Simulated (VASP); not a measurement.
## SnTeSe: single point with PBE+D3(BJ)

Slab: SnTeSe, a slab with vacuum.

```
CELL_PARAMETERS angstrom
3.93462 0.00000 0.00000
-1.96731 3.40748 0.00000
0.00000 0.00000 24.34654
ATOMIC_POSITIONS crystal
Sn 0.00000 0.00000 0.26113
Se 0.33333 0.66667 0.32544
Te 0.66667 0.33333 0.18483
```

The cell was built by a generator and needn't be a form met in nature.

The cell isn't the ideal one: the lower layer alone in the bilayer's cell.

```yaml
Program: VASP 6.6.1
Task: single point
Functional: PBE
Dispersion: D3(BJ)
Potentials_or_basis: VASP PAW PBE potentials, release 64 (Sn_d, Se, Te)
Cutoff: 520 eV
k_mesh: 9 × 9 × 1
Occupations: gaussian, width 0.1 eV
Spin: no spin polarisation
```

```json
{
  "Largest force": "0.091 eV/Å",
  "Band gap on the k mesh": "none (metal or under the smearing width)",
  "Dispersion energy per atom": "-0.274 eV"
}
```

Forces in eV/Å, atoms in the order of the input:
```
Sn   0.000  0.000  0.083
Se   0.000  0.000  0.007
Te   0.000  0.000 -0.091
```

Levels at points of the mesh, in eV from the Fermi level:
| k point | band 10 | band 11 | band 12 | band 13 | band 14 | band 15 | band 16 | band 17 |
| --- | --- | --- | --- | --- | --- | --- | --- | --- |
| (0.00, 0.00, 0.00) | -1.18 | -1.18 | 0.12 | 0.12 | 0.73 | 2.81 | 3.63 | 3.63 |

Wall time 86 s on 1 thread of AMD EPYC 9R45 (Zen 5), with other jobs on the host, peak memory 0.45 GiB.

The run has no spin-orbit coupling, so splittings on Te are missing.
